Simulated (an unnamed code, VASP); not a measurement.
# HfS2: VASP beside the unnamed code

One calculation is typed for both programs; each brings its own data sets. How far apart do they land? Of the first pair: The cell is taken from a series of runs on this material, whose earlier steps may have relaxed, scaled, displaced or heated it; both programs get it as it stands.

Method: plane waves, with VASP 6.6.1 beside it; PBE with D3(BJ), in the unnamed code.

## Step 1: Set-up

Symmetry: P-3m1, No. 164, trigonal system. Conventional cell: a = 3.622 Å, b = 3.622 Å, c = 5.650 Å, α = 90.00°, β = 90.00°, γ = 120.00°. Nearest to Hf lie 6 S at 2.54 Å. Nearest to S lie 3 Hf at 2.54 Å. Farther neighbours and most contacts between anions are not listed.

## Step 2: VASP: relaxation of cell and atoms, PBE with D3(BJ)

The relaxed volume is the usual yardstick between codes: in a stiff, nearly cubic crystal its relative difference is about their pressure difference at one cell divided by the bulk modulus.

Lines of VASP's logs that name or quote its potential files are left out.

The input, INCAR:

```
SYSTEM = HfS2
PREC = Accurate
ENCUT = 500
EDIFF = 1E-07
NELM = 120
ISMEAR = -1
SIGMA = 0.02
LREAL = .FALSE.
ALGO = Normal
GGA = PE
IVDW = 12
NBANDS = 17
LASPH = .TRUE.
LORBIT = 11
LWAVE = .FALSE.
LCHARG = .FALSE.
ISIF = 3
IBRION = 2
NSW = 80
EDIFFG = -0.005
GGA_COMPAT = .FALSE.
NELMIN = 4
EFERMI = MIDGAP
KPAR = 2
```

The input, POSCAR:

```
HfS2
1.0
    3.6215000000      0.0000000000      0.0000000000
   -1.8107500000      3.1363110000      0.0000000000
    0.0000000000      0.0000000000      5.6500000000
Hf S
1 2
Direct
    0.0000000000      0.0000000000      0.0000000000
    0.6666666700      0.3333333300      0.7435000000
    0.3333333300      0.6666666700      0.2565000000
```

The input, KPOINTS:

```
Automatic mesh
0
Gamma
9 9 5
0 0 0
```

PAW data sets: Hf_pv and S (PBE family, release 64).

Run with:

```
$ mpirun -np 2 vasp_std
```

Numbers of over 12 decimals in the logs are rounded to 6 here.

Output:

```text
[banner, memory and clock lines left out]
running    2 mpi-ranks, on    1 nodes
 distrk:  each k-point on    1 cores,    2 groups
 distr:  one band on    1 cores,    1 groups

 POSCAR found type information on POSCAR HfS
 POSCAR found :  2 types and       3 ions
 LDA part: xc-table for (Slater+PW92), standard interpolation
 POSCAR, INCAR and KPOINTS ok, starting setup
 FFT: planning ... GRIDC
 FFT: planning ... GRID_SOFT
 FFT: planning ... GRID
 WAVECAR not read
 entering main loop
       N       E                     dE             d eps       ncg     rms          rms(c)
DAV:   1     0.900128439860E+02    0.90013E+02   -0.10899E+04  1700   0.112E+03
DAV:   2    -0.195097323103E+02   -0.10952E+03   -0.10663E+03  2234   0.239E+02
DAV:   3    -0.245749940069E+02   -0.50653E+01   -0.50527E+01  2278   0.455E+01
DAV:   4    -0.246300042190E+02   -0.55010E-01   -0.54986E-01  2340   0.559E+00
DAV:   5    -0.246310925263E+02   -0.10883E-02   -0.10882E-02  2400   0.721E-01    0.494E+01
DAV:   6    -0.229386220672E+02    0.16925E+01   -0.47475E+00  1974   0.105E+01    0.369E+01
DAV:   7    -0.228968258653E+02    0.41796E-01   -0.16095E+00  2308   0.737E+00    0.361E+00
DAV:   8    -0.228464032174E+02    0.50423E-01   -0.23326E-01  2051   0.280E+00    0.176E+00
DAV:   9    -0.228428071614E+02    0.35961E-02   -0.27722E-02  2293   0.982E-01    0.659E-01
DAV:  10    -0.228429568487E+02   -0.14969E-03   -0.30358E-03  2075   0.298E-01    0.328E-01
DAV:  11    -0.228430169995E+02   -0.60151E-04   -0.14106E-04  2332   0.820E-02    0.207E-01
DAV:  12    -0.228430077504E+02    0.92491E-05   -0.39023E-05  2062   0.335E-02    0.290E-02
DAV:  13    -0.228430091842E+02   -0.14338E-05   -0.49323E-06  2297   0.130E-02    0.391E-03
DAV:  14    -0.228430093244E+02   -0.14020E-06   -0.40792E-07  2116   0.377E-03    0.379E-03
DAV:  15    -0.228430093513E+02   -0.26911E-07   -0.37865E-08  1400   0.114E-03
   1 F= -.23880192E+02 E0= -.23880192E+02  d E =-.238802E+02
[... from here on, the cycles between the ionic steps are left out ...]
   2 F= -.23881188E+02 E0= -.23881188E+02  d E =-.996068E-03
   3 F= -.23883374E+02 E0= -.23883374E+02  d E =-.318192E-02
   4 F= -.23885009E+02 E0= -.23885009E+02  d E =-.163507E-02
   5 F= -.23885338E+02 E0= -.23885338E+02  d E =-.196458E-02
   6 F= -.23885803E+02 E0= -.23885803E+02  d E =-.464931E-03
   7 F= -.23886574E+02 E0= -.23886574E+02  d E =-.123557E-02
   8 F= -.23886630E+02 E0= -.23886630E+02  d E =-.129199E-02
   9 F= -.23886434E+02 E0= -.23886434E+02  d E =0.196723E-03
  10 F= -.23886660E+02 E0= -.23886660E+02  d E =-.299185E-04
  11 F= -.23886660E+02 E0= -.23886660E+02  d E =-.299520E-04
 curvature:  -0.34 expect dE=-0.416E-05 dE for cont linesearch -0.176E-10
 trial: gam= 0.11656 g(F)=  0.171E-05 g(S)=  0.106E-04 ort =-0.927E-07 (trialstep = 0.159E+01)
 search vector abs. value=  0.145E-04
 bond charge predicted
       N       E                     dE             d eps       ncg     rms          rms(c)
DAV:   1    -0.228573311957E+02   -0.20242E-03   -0.28627E-03  1704   0.343E-01    0.450E-02
DAV:   2    -0.228572858726E+02    0.45323E-04   -0.14911E-04  2164   0.739E-02    0.232E-02
DAV:   3    -0.228572802720E+02    0.56006E-05   -0.13344E-05  2206   0.208E-02    0.140E-02
DAV:   4    -0.228572786255E+02    0.16465E-05   -0.20448E-06  2251   0.822E-03    0.762E-03
DAV:   5    -0.228572782260E+02    0.39950E-06   -0.69768E-07  2222   0.502E-03    0.276E-03
DAV:   6    -0.228572781868E+02    0.39236E-07   -0.56425E-08   976   0.161E-03
  12 F= -.23886669E+02 E0= -.23886669E+02  d E =-.871500E-05
 trial-energy change:   -0.000009  1 .order   -0.000009   -0.000019    0.000002
 step:   1.4639(harm=  1.4639)  dis= 0.00005  next Energy=   -23.886669 (dE=-0.898E-05)
 reached required accuracy - stopping structural energy minimisation
```

Parts of OUTCAR (step 2):

```text
ion  position               nearest neighbor table
   1  0.000  0.000  0.000-   2 2.54   3 2.54   2 2.54   3 2.54   2 2.54   3 2.54
   2  0.667  0.333  0.743-   1 2.54   1 2.54   1 2.54
   3  0.333  0.667  0.257-   1 2.54   1 2.54   1 2.54

  LATTYP: Found a hexagonal cell.
 ALAT       =     3.6215000000
 C/A-ratio  =     1.5601270192

 Subroutine GETGRP returns: Found 12 space group operations
 (whereof 12 operations were pure point group operations)

The static configuration has the point symmetry D_3d.

 Found     50 irreducible k-points:

   k-points           NKPTS =     50   k-points in BZ     NKDIM =     50   number of bands    NBANDS=     17

   dimension x,y,z NGX =    28 NGY =   28 NGZ =   42
   dimension x,y,z NGXF=    56 NGYF=   56 NGZF=   84

   ENCUT  =  500.0 eV  36.75 Ry    6.06 a.u.   6.60  6.60 10.30*2*pi/ulx,y,z

   NELECT =      22.0000    total number of electrons

 k-points in reciprocal lattice and weights: Automatic mesh
   0.00000000  0.00000000  0.00000000       0.002
   0.11111111  0.00000000  0.00000000       0.015
   0.22222222  0.00000000  0.00000000       0.015
   0.33333333  0.00000000  0.00000000       0.015
   0.44444444  0.00000000  0.00000000       0.015
   0.11111111  0.11111111  0.00000000       0.015
   0.22222222  0.11111111  0.00000000       0.030
   0.33333333  0.11111111  0.00000000       0.030
   0.44444444  0.11111111  0.00000000       0.015
[...]
-0.22222222 -0.44444444  0.40000000       0.030
   0.33333333  0.33333333  0.40000000       0.010

 Edisp (eV)   -1.02953

 average (electrostatic) potential at core
       1 -38.8265       2 -86.8767       3 -86.8767

 E-fermi :   4.2229

 k-point     1 :       0.0000    0.0000    0.0000
  band No.  band energies     occupation
    ...
      7       0.8854      2.00000
      8       0.8854      2.00000
      9       3.6048      2.00000
     10       3.6048      2.00000
     11       3.7755      2.00000
     12       5.6524      0.00000
     13       5.6524      0.00000
     14       6.1986      0.00000
     15       8.9806      0.00000
     16       8.9806      0.00000
    ...

 k-point     2 :       0.1111    0.0000    0.0000
  band No.  band energies     occupation
    ...
      7       0.7234      2.00000
      8       0.9604      2.00000
      9       2.7212      2.00000
     10       3.2574      2.00000
     11       3.7378      2.00000
     12       5.6373      0.00000
     13       6.0599      0.00000
     14       6.4247      0.00000
     15       8.6586      0.00000
     16       8.9854      0.00000
    ...

 k-point     3 :       0.2222    0.0000    0.0000
  band No.  band energies     occupation
    ...
      7       0.4627      2.00000
      8       1.1213      2.00000
      9       1.2419      2.00000
     10       2.7152      2.00000
     11       3.3153      2.00000
     12       5.3171      0.00000
     13       6.7313      0.00000
     14       6.9469      0.00000
     15       9.0570      0.00000
     16       9.2099      0.00000
    ...

 Edisp (eV)   -1.02939

  Total       0.00309     0.00309     0.00037     0.00000    -0.00000     0.00000
  in kB       0.07669     0.07669     0.00917     0.00000    -0.00000     0.00000
  external pressure =        0.05 kB  Pullay stress =        0.00 kB

  energy-cutoff  :      500.00
  volume of cell :       64.54
      direct lattice vectors                 reciprocal lattice vectors
     3.598409256 -0.000000000  0.000000000     0.277900575  0.160445972 -0.000000000
    -1.799204628  3.116313829 -0.000000000    -0.000000000  0.320891943  0.000000000
     0.000000000 -0.000000000  5.755330261    -0.000000000 -0.000000000  0.173751975

 POSITION                                       TOTAL-FORCE (eV/Angst)
 -----------------------------------------------------------------------------------
      0.00000      0.00000      0.00000         0.000000     -0.000000      0.000000
      1.79920      1.03877      4.30126         0.000000     -0.000000      0.001435
     -0.00000      2.07754      1.45407        -0.000000      0.000000     -0.001435
 -----------------------------------------------------------------------------------
    total drift:                                0.000000      0.000000     -0.000000

  FREE ENERGIE OF THE ION-ELECTRON SYSTEM (eV)
  ---------------------------------------------------
  free  energy   TOTEN  =       -23.8866690569 eV

  energy  without entropy=      -23.8866690569  energy(sigma->0) =      -23.88666906

 reached required accuracy - stopping structural energy minimisation

 total charge
# of ion       s       p       d       tot
------------------------------------------
    1        0.313   6.538   1.457   8.308
    2        1.343   2.432   0.000   3.775
    3        1.343   2.432   0.000   3.775
--------------------------------------------------
tot          2.999  11.402   1.457  15.858

[... 3 further parts left out ...]
```

CONTCAR:

```
HfS2
   1.00000000000000
     3.5984092564097585   -0.0000000000000000    0.0000000000000000
    -1.7992046282048793    3.1163138294548314   -0.0000000000000000
     0.0000000000000000   -0.0000000000000000    5.7553302611751933
  Hf              S
     1     2
Direct
     0.0000000000000000    0.0000000000000000    0.0000000000000000
     0.6666666699999979    0.3333333300000021    0.7473526886843833
     0.3333333300000021    0.6666666699999979    0.2526473113156168
```

Harder data sets than Hf_pv exist (the GW ones), and pressures, volumes and forces can shift noticeably with them.

## Step 3: unnamed code: relaxation of cell and atoms, PBE with D3(BJ)

The unnamed code runs on its PAW soft_1 files.

The same cell, functional, mesh and smearing now go to the unnamed code.

The input, input.yaml:

```yaml
crystal:
  lattice:
    - [3.6215, 0.0, 0.0]
    - [-1.81075, 3.136311, 0.0]
    - [0.0, 0.0, 5.65]
  atoms:
    - { symbol: Hf, position: [0.0, 0.0, 0.0] }
    - { symbol: S, position: [0.66666667, 0.33333333, 0.7435] }
    - { symbol: S, position: [0.33333333, 0.66666667, 0.2565] }
kpoints:
  mp_grid: { grid: [9, 9, 5] }
scf:
  occupations: { method: fermi_dirac, width: 0.02 }
hamiltonian:
  xc: pbe
  pseudopotentials: { kind: paw, paw: { folder: soft_1 } }
  dispersion: d3bj
basis:
  ecutwfc: 600
output:
  forces: true
  stress: true
relax:
  f_tol: 0.005
  max_steps: 70
  cell: { stress_tol: 0.02, p_target: 0 }
```

Run with:

```
$ dft run input.yaml --threads 4 --pin off --max-ram 10240MiB --backend cpu --events-out ev --progress --plain --runs-dir out
```

Output:

```text
Engine: dft, x86_64-unknown-linux-gnu
Pseudopotentials: kind: paw
Pseudopotential: Hf, paw, valence charge 26, recommended cutoff 420 eV (normal), soft_1/Hf.paw
Pseudopotential: S, paw, valence charge 6, recommended cutoff 420 eV (normal), soft_1/S.paw
Functional definition: PBE
  parameter kappa = 0.804
  parameter beta = 0.066725
  exchange = pbe_x(kappa = kappa, mu = beta*pi^2/3)
  correlation = pbe_c(beta = beta)
Crystal: 3 atoms, lattice volume = 64.174 Å³
Basis set: ecut = 600 eV, 2165 PW (Γ), exchange–correlation on 60×60×96 points (8 copies of the dense FFT grid, shifted against one another)
Bands: 23, of which v1, the nominal top of the filled ones, is band 19 counted from 1 (18 counted from 0)
Symmetry: 12 space group operations
Space group: P-3m1 (ITA 164), of the structure as read, at distance tolerance 4.0e-5 Å
k-points: 50 of 405
Non-local potential: Hf, projectors of the file, l = 0: 3, l = 1: 2, l = 2: 2, l = 3: 3
Non-local potential: S, projectors of the file, l = 0: 2, l = 1: 2, l = 2: 1
PAW form: soft (Blöchl's): semilocal exchange-correlation on the pseudo side does not see the compensation charge
PAW one-centre angular grid: Hf, 590 points (default); XC on 64 Gauss nodes
PAW one-centre angular grid: S, 110 points (default); XC on 64 Gauss nodes
Initial density: superposition of atomic densities (chi_scale 0.1, normalization cell, long waves kept (reshape's long-wave potential 0.05 eV rms))
Initial wavefunctions: pseudopotential atomic-orbital guess
Functional: x = pbe(κ = 0.804, μ = 0.219515), c = pbe(β = 0.066725)
SCF iter   1: F=—  HF=-17533.509766 eV  |F-HF|=—  |Δ(HF+E_count)|=         —  Δρ=6.13e-2  dr2=6.91e0  ethr=3.10e-3  ⟨swp⟩=6.1  Hψ=5457  notcnv=0
preconditioner: auto → Resta (q_TF=auto, 2.500 Å⁻¹)  ε∞=5.2  [insulator: Δε(μ)=0.241 eV  Ē_g=12.382 eV  σ=0.020 eV  W_gap=0.99  n_scr=22 (ndim 8)  ℏωp=25.4 eV  f_vac=0.010  D(μ)=0.00/eV (n_scr^D=0)  ε∞_Penn≈5.2]
SCF iter   2: F=—  HF=-17532.192882 eV  |F-HF|=—  |Δ(HF+E_count)|=    1.32e0  Δρ=2.47e-2  dr2=6.34e-1  ethr=3.10e-3  ⟨swp⟩=3.0  Hψ=2601  notcnv=0
SCF iter   3: F=—  HF=-17532.027606 eV  |F-HF|=—  |Δ(HF+E_count)|=   1.65e-1  Δρ=1.21e-2  dr2=1.29e-1  ethr=1.67e-3  ⟨swp⟩=2.0  Hψ=2095  notcnv=0
SCF iter   4: F=—  HF=-17532.000842 eV  |F-HF|=—  |Δ(HF+E_count)|=   2.68e-2  Δρ=5.96e-3  dr2=2.27e-2  ethr=3.40e-4  ⟨swp⟩=2.9  Hψ=2354  notcnv=0
SCF iter   5: F=—  HF=-17532.002337 eV  |F-HF|=—  |Δ(HF+E_count)|=   1.50e-3  Δρ=2.01e-3  dr2=2.64e-3  ethr=5.96e-5  ⟨swp⟩=2.0  Hψ=2082  notcnv=0
SCF iter   6: F=—  HF=-17532.003676 eV  |F-HF|=—  |Δ(HF+E_count)|=   1.34e-3  Δρ=4.38e-4  dr2=1.52e-4  ethr=6.94e-6  ⟨swp⟩=2.0  Hψ=2099  notcnv=0
SCF iter   7: F=—  HF=-17532.003931 eV  |F-HF|=—  |Δ(HF+E_count)|=   2.55e-4  Δρ=1.26e-4  dr2=1.86e-5  ethr=4.00e-7  ⟨swp⟩=2.0  Hψ=2108  notcnv=0
SCF iter   8: F=—  HF=-17532.003957 eV  |F-HF|=—  |Δ(HF+E_count)|=   2.60e-5  Δρ=3.12e-5  dr2=6.67e-7  ethr=4.89e-8  ⟨swp⟩=2.0  Hψ=1901  notcnv=0
SCF iter   9: F=-17532.003959 eV  HF=-17532.003959 eV  |F-HF|=1.12e-7  |Δ(HF+E_count)|=   1.50e-6  Δρ=9.13e-6  dr2=7.47e-8  ethr=2.63e-10  ⟨swp⟩=6.0  Hψ=5068  notcnv=0
SCF 1 converged in 9 iterations: F = -17532.003959 eV  dr2 = 7.47e-8
  greatest PAW one-centre occupation: 0.999 electrons in one spin orbital (limit 2), on the Hf atom at site 0 (counted from 0), in its partial waves of l = 0
relax step   1: F+E_penalty+E_count = -17532.00395877 eV  Δ(F+E_penalty+E_count) = +0.000e0 eV  max|allowed force component| = 5.828e-2 eV/Å  Δτ_max = 0.0000 Å  P = -0.305 GPa  Ω = 64.174 Å³  (9 SCF iters, dr2 threshold 1.00e-7 eV, accepted)
[...]
relax step   2: F+E_penalty+E_count = -17532.00783784 eV  Δ(F+E_penalty+E_count) = -3.879e-3 eV  max|allowed force component| = 1.001e-1 eV/Å  Δτ_max = 0.0328 Å  P = +0.547 GPa  Ω = 65.022 Å³  energy of the carried Pulay correction = -1.658e-5 eV  (6 SCF iters, dr2 threshold 3.00e-7 eV, accepted)
[...]
relax step   3: F+E_penalty+E_count = -17532.00848776 eV  Δ(F+E_penalty+E_count) = -6.499e-4 eV  max|allowed force component| = 3.742e-2 eV/Å  Δτ_max = 0.0156 Å  P = +0.042 GPa  Ω = 64.721 Å³  energy of the carried Pulay correction = -1.072e-5 eV  (6 SCF iters, dr2 threshold 3.00e-7 eV, accepted)
[...]
relax step   4: F+E_penalty+E_count = -17532.00881366 eV  Δ(F+E_penalty+E_count) = -3.259e-4 eV  max|allowed force component| = 2.077e-5 eV/Å  Δτ_max = 0.0055 Å  P = -0.010 GPa  Ω = 64.956 Å³  energy of the carried Pulay correction = -1.530e-5 eV  (6 SCF iters, dr2 threshold 1.06e-7 eV, accepted)
[...]
relax step   5: F+E_penalty+E_count = -17532.00882958 eV  Δ(F+E_penalty+E_count) = -1.592e-5 eV  max|allowed force component| = 9.218e-6 eV/Å  Δτ_max = 0.0000 Å  P = -0.010 GPa  Ω = 64.956 Å³  stress off target by 1.62e-2 GPa  SCF on the basis re-selected at this cell (its energy is not comparable with the rows above)  (7 SCF iters)
basis re-selected at this cell: Δ(F+E_penalty+E_count) = -1.592e-5 eV, ΔP = +0.000 GPa vs the last step (what re-selecting the basis moved, of the pressure what is left beyond the Pulay correction that the steps carried, after the strain that the cell walked since its last selection, with what the two solves' SCF thresholds leave and, on support functions, any second-order correction that the steps lacked; it is no m [...]
SCF converged after 7 iterations
Free energy (F): -17532.008830 eV
Harris-Foulkes:  -17532.008830 eV  (|F-HF|=3.64e-12)
Internal energy: -17532.008830 eV  (E = F + TS)
E sigma→0 (E₀):  -17532.008830 eV
Fermi energy:    9.492326 eV
--- Per-component energies (eV) ---
  E_band       = -213.700140
  E_kinetic    = 617.039442
  E_local      = -9287.811241  (includes V_loc(G=0)·N_el)
  E_nonlocal   = 130.386590
  E_hartree    = 4413.156916
  E_xc         = -444.272100
  E_vxc        = -420.084107  (∫ρ·V_xc dr)
  E_paw        = -8915.143933  (= ΣΔE_a)
  E_vpaw       = -79.544705  (= ΣTr[D̂ρ^β])
  E_aug_tail   = 0.000023  (compensation charges beyond the density's cutoff)
  E_ewald      = -4044.341993
  E_disp       = -1.022533  (pairwise vdW)
  E_smearing   = -0.000000  (= −TS)
  E_closure    = -0.000000  (closes the sum)
  Σ components = -17532.008830   (vs F -17532.008830, Δ=0.00e0)
--- Forces (eV/Å), atoms counted from 1 ---
  atom   1  Hf     0.00000000    -0.00000000     0.00000000
  atom   2  S     -0.00000000    -0.00000000     0.00000922
  atom   3  S      0.00000000     0.00000000    -0.00000922
  max |Σ_I F_I| component: 9.25e-18 eV/Å
--- Stress (GPa, compression-positive) ---
       -0.016221      -0.000000      -0.000000
        0.000000      -0.016221      -0.000000
       -0.000000      -0.000000       0.003406
  P = ⅓ Tr σ = -0.0097 GPa (-0.097 kbar)
--- Relaxed structure (4 steps of the walk, 4 accepted, 1 SCFs on fresh bases) ---
  F+E_penalty+E_count = -17532.00882958 eV   max|allowed force component| = 9.218e-6 eV/Å   (the final SCF, on the basis selected at the relaxed cell)
  cell:  # Å, volume = 64.9555 Å³
    - [3.606433, 0, -4.42262059053895e-18]
    - [-1.803217, 3.123263, 2.211310295269506e-18]
    - [-6.8998498787159056e-18, 0, 5.766728]
  atoms:
    - { symbol: Hf, position: [0, 0, -3.582024876648273e-19] }
    - { symbol: S, position: [0.666667, 0.333333, 0.747516] }
    - { symbol: S, position: [0.333333, 0.666667, 0.252484] }
```

The job ended after 6 s (4 threads of Intel Xeon Platinum 8488C (Sapphire Rapids), shared host; peak memory 0.54 GiB).

Reading the cycles: dr2 is the Hartree energy of the density residual (eV), the measure of convergence; HF is the Harris–Foulkes estimate of the energy, which meets the free energy F at convergence.

## Step 4: Comparison

Known differences besides the potentials themselves: the data sets hold 38 valence electrons in the unnamed code (on its PAW soft_1 files) and 22 in VASP; the cutoff is 600 eV in the unnamed code and 500 eV in VASP; the unnamed code adds a Pulay correction to the stress that steers its cell, VASP none. Total energies have different zeros and are not compared.

The two programs side by side:

| quantity | unnamed code | VASP | difference |
| --- | --- | --- | --- |
| volume (Å³) | 64.96 | 64.54 | +0.65 % |
| edge a after relaxation, in the typed setting (Å) | 3.606 | 3.598 | +0.22 % |
| edge c after relaxation, in the typed setting (Å) | 5.767 | 5.755 | +0.20 % |

## Step 5: unnamed code: relaxation, PBE with D3(BJ)

This run makes the geometry at which the two programs are then compared.

The structure compared here is the end of the unnamed-code relaxation.

input.yaml, the sections that differ from step 3:

```yaml
crystal:
  lattice:
    - [3.6154490825, 0.0, 0.0]
    - [-1.8077245412, 3.1310707515, 0.0]
    - [0.0, 0.0, 5.70906072]
  atoms:
    - { symbol: Hf, position: [0.0, 0.0, 0.0] }
    - { symbol: S, position: [0.6666667, 0.3333333, 0.7475164] }
    - { symbol: S, position: [0.3333333, 0.6666667, 0.2524836] }
relax:
  f_tol: 0.005
  max_steps: 70
  cell: { stress_tol: 0.02, p_target: 0, fix: [c, alpha, beta, gamma] }
# kpoints, scf, hamiltonian, basis, output: as in step 3
```

Output:

```text
[...]
0.000000      -0.000000       0.473992
  P = ⅓ Tr σ = 0.1569 GPa (1.569 kbar)
--- Relaxed structure (3 steps of the walk, 2 accepted, 1 SCFs on fresh bases) ---
[...]
cell:  # Å, volume = 64.3681 Å³
    - [3.608176, -2.8809345522841554e-11, 0]
    - [-1.804088, 3.124772, 0]
    - [0, 0, 5.70906072]
  atoms:
    - { symbol: Hf, position: [0, 0, 0] }
    - { symbol: S, position: [0.666667, 0.333333, 0.745510] }
    - { symbol: S, position: [0.333333, 0.666667, 0.254490] }
[key lines of the parts left out:]
SCF converged after 9 iterations
Free energy (F): -17532.007903 eV
Fermi energy:    9.666755 eV
```

Together with a second run for the bands (not shown), it took 14 s on 4 threads of Intel Xeon Platinum 8488C (Sapphire Rapids), shared host.

(Continued in part 2 of 2.)

[Lines on the potential files, build, host, timing and source positions are cut from VASP's logs without a mark.]

[Logs are printed without paths, hosts, clocks, repeated set-up lines and the standing remarks that a program may print on its own settings, such as how far it seeks lower states.]

[Hosts, paths, dates, database ids (printed as entryN), source tags and the programs' standing remarks are cut or masked in the printed files.]

[VASP runs that did not converge can be left out without a line of their own.]
